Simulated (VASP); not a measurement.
Method: optB86b-vdW, VASP's PBE PAW potentials (set 64) (plane waves; VASP).

The input files of a VASP run:

INCAR:
```
GGA = MK
PARAM2 = 1.0
PREC = Accurate
ENCUT = 520
ISIF = 3   ! ions, shape and volume
IBRION = 2   ! conjugate gradients
SIGMA = 0.05   ! width (eV)
EDIFF = 1E-6
LWAVE = F
EDIFFG = -0.01   ! ionic stop
AGGAC = 0.0
ALGO = Normal
LMAXMIX = 4   ! l cut-off of mixed one-centre charges
LASPH = T   ! aspherical one-centre terms
PARAM1 = 0.1234
NSW = 60
NELM = 100
LCHARG = F
ISMEAR = 0   ! Gaussian
LUSE_VDW = T
SYSTEM = Sr
LREAL = F
```

### POSCAR
```
Sr
1
   -0.0000000000     2.9619272992     2.9619272992
    2.9619272992     0.0000000000     2.9619272992
    2.9619272992     2.9619272992    -0.0000000000
Sr
1
Direct
  0.0000000000   1.0000000000   0.0000000000
```

File KPOINTS:
```
Automatic mesh
0
Gamma
7 7 7
0 0 0
```

POTCAR, in this order: Sr_sv (PBE.64 set). Program: vasp_std.

The resulting files:

**OSZICAR**
```
       N       E                     dE             d eps       ncg     rms          rms(c)
DAV:   1     0.421702648466E+02    0.42170E+02   -0.49934E+03   360   0.975E+02
DAV:   2     0.219694687301E+01   -0.39973E+02   -0.39517E+02   419   0.172E+02
DAV:   3     0.639258613444E+00   -0.15577E+01   -0.15517E+01   518   0.286E+01
DAV:   4     0.603364603354E+00   -0.35894E-01   -0.35880E-01   546   0.426E+00
DAV:   5     0.602870944017E+00   -0.49366E-03   -0.49352E-03   546   0.327E-01    0.118E+01
DAV:   6     0.602923551770E+00    0.52608E-04   -0.59676E-03   410   0.984E-01    0.668E+00
DAV:   7     0.602375272603E+00   -0.54828E-03   -0.10706E-02   399   0.128E+00    0.265E-01
DAV:   8     0.602203751321E+00   -0.17152E-03   -0.18700E-03   549   0.263E-01    0.122E-01
DAV:   9     0.602181131323E+00   -0.22620E-04   -0.27394E-05   531   0.525E-02    0.361E-02
DAV:  10     0.602159193951E+00   -0.21937E-04   -0.23342E-05   385   0.419E-02    0.293E-02
DAV:  11     0.602159315832E+00    0.12188E-06   -0.41557E-07   267   0.634E-03
   1 F= 0.60215932E+00 E0= 0.60313951E+00  d E =0.602159E+00
       N       E                     dE             d eps       ncg     rms          rms(c)
DAV:   1     0.601468697235E+00   -0.69050E-03   -0.16318E-02   458   0.105E+00    0.215E-01
DAV:   2     0.602007634609E+00    0.53894E-03   -0.12276E-03   393   0.336E-01    0.743E-02
DAV:   3     0.602163856202E+00    0.15622E-03   -0.86495E-04   535   0.183E-01    0.745E-02
DAV:   4     0.602136512818E+00   -0.27343E-04   -0.14272E-05   450   0.344E-02    0.354E-02
DAV:   5     0.602120841959E+00   -0.15671E-04   -0.77572E-05   519   0.506E-02    0.821E-03
DAV:   6     0.602121022326E+00    0.18037E-06   -0.49486E-07   231   0.484E-03
   2 F= 0.60212102E+00 E0= 0.60306401E+00  d E =-.382935E-04
```

**OUTCAR**
```
------------------------ aborting loop because EDIFF is reached ----------------------------------------
  FORCE on cell =-STRESS in cart. coord.  units (eV):
  Direction    XX          YY          ZZ          XY          YZ          ZX
  --------------------------------------------------------------------------------------
  Total       -0.0043081     -0.0043081     -0.0043081      0.0000000      0.0000000      0.0000000
  in kB       -0.1332226     -0.1332226     -0.1332226      0.0000000      0.0000000      0.0000000
  external PRESSURE =      -0.1332226 kB  Pullay stress =       0.0000000 kB
  volume of cell :       51.81
      direct lattice vectors                 reciprocal lattice vectors
     0.000000000  2.958890567  2.958890567    -0.168982255  0.168982255  0.168982255
     2.958890567 -0.000000000  2.958890567     0.168982255 -0.168982255  0.168982255
     2.958890567  2.958890567  0.000000000     0.168982255  0.168982255 -0.168982255
 POSITION                                       TOTAL-FORCE (eV/Angst)
 -----------------------------------------------------------------------------------
      5.91778      5.91778      5.91778         0.000000      0.000000      0.000000
 -----------------------------------------------------------------------------------
    total drift:                               -0.000000     -0.000000      0.000000
  FREE ENERGIE OF THE ION-ELECTRON SYSTEM (eV)
  ---------------------------------------------------
  free  energy   TOTEN  =         0.6021210223 eV

  energy  without entropy=        0.6040069991  energy(sigma->0) =        0.60306401

 reached required accuracy - stopping structural energy minimisation
```
(Selected blocks of OUTCAR.)

File CONTCAR:
```
Sr
   1.00000000000000
     0.0000000000000000    2.9588905668784569    2.9588905668784569
     2.9588905668784569   -0.0000000000000000    2.9588905668784569
     2.9588905668784569    2.9588905668784569    0.0000000000000000
  Sr
     1
Direct
     1.0000000000000000    1.0000000000000000    1.0000000000000000
```

The compound is Sr in the fcc structure. This run relaxes it. Symmetry was kept, so distortions that lower it aren't found. The start is the result of an earlier pass.
